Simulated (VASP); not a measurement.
Input of a VASP 6.6.1 run:

The input INCAR:

```
PREC     = Accurate       # precision mode
ENCUT    = 520            # plane-wave cutoff, eV
EDIFF    = 1E-7           # SCF threshold, eV
ISMEAR   = -1             # smearing method
SIGMA    = 0.05           # smearing width, eV
LREAL    = F              # projectors in reciprocal space
LASPH    = T              # aspherical terms in the spheres
NELM     = 60             # most SCF steps
ALGO     = Normal         # electronic algorithm
ISIF     = 2              # what is computed and relaxed
LWAVE    = F              # write WAVECAR
LCHARG   = T              # write CHGCAR
GGA      = PE             # functional
LELF     = T              # ELF
LVHAR    = T            
NBANDS   = 13             # bands
```

The input KPOINTS:

```
regular mesh
0
Gamma
  9 9 9
```

The input POSCAR:

```
CaMg
1.0
    0.0000000000      2.6739948300      2.6739948300
    2.6739948300      0.0000000000      2.6739948300
    2.6739948300      2.6739948300      0.0000000000
Ca Mg
1 1
Direct
    0.5000000000      0.5000000000      0.5000000000
    0.0000000000      0.0000000000      0.0000000000
```

Potentials or basis: VASP PAW PBE potentials, release 64 (Ca_sv, Mg).

Run with:

```sh
$ cat potpaw_PBE.64/Ca_sv/POTCAR potpaw_PBE.64/Mg/POTCAR > POTCAR
$ mpirun -np 1 vasp_std > vasp.out
```

(1) Predict the band gap on the k mesh.

(2) Estimate the pressure.

## Answers

(1) none (metal or under the smearing width).

(2) 35.2 GPa.

Caveat: the pressure on the cell as given is tens of GPa.

Cost: the PBE single point behind this (2 atoms in its input) needed 8.5 s on one MPI rank of Intel Xeon 6975P-C (Granite Rapids). The host was shared, so the time is rough.
